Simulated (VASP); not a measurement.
HgTe (distorted rocksalt): one PBE single-point calculation in two programs

```xyz
2
Lattice="0.0268 3.0189 3.0680 3.2860 -0.0373 3.1321 3.1656 2.9626 0.0831" Properties=species:S:1:pos:R:3 pbc="T T T"
Hg    3.4223    3.0545    5.9831
Te    3.1919    3.0639    3.2243
```

Datasets and cutoffs are each program's own. VASP's cell holds 18 valence electrons and the unnamed code's 36. The unnamed code's stress includes a Pulay correction; VASP's doesn't.

Cutoffs: 520 eV in VASP, 420 eV in the unnamed code. k meshes: 6×6×6 and 6×6×6.

```
                                                                      VASP                            unnamed
gap between bands v and c on the k mesh  -1.94 eV (bands overlap: a metal)  -1.94 eV (bands overlap: a metal)
         least direct gap on the k mesh                            0.41 eV                            0.41 eV
                               pressure                            1.1 GPa                            0.9 GPa
                          largest force                          0.82 eV/Å                          0.81 eV/Å
```

Forces (eV/Å), VASP:

| atom | Fx | Fy | Fz |
| --- | --- | --- | --- |
| Hg | -0.004 | 0.051 | 0.817 |
| Te | 0.004 | -0.051 | -0.817 |

unnamed code:

```json
{"atom": "Hg", "Fx": "-0.004", "Fy": "0.050", "Fz": "0.804"}
{"atom": "Te", "Fx": "0.004", "Fy": "-0.050", "Fz": "-0.804"}
```

The PBE single point behind this (2 atoms in its input) took 80 s (wall time) on one MPI rank of Intel Xeon Platinum 8488C. Launch command: `mpirun -np 1 vasp_std`. The host was shared with other jobs, which can slow a run.
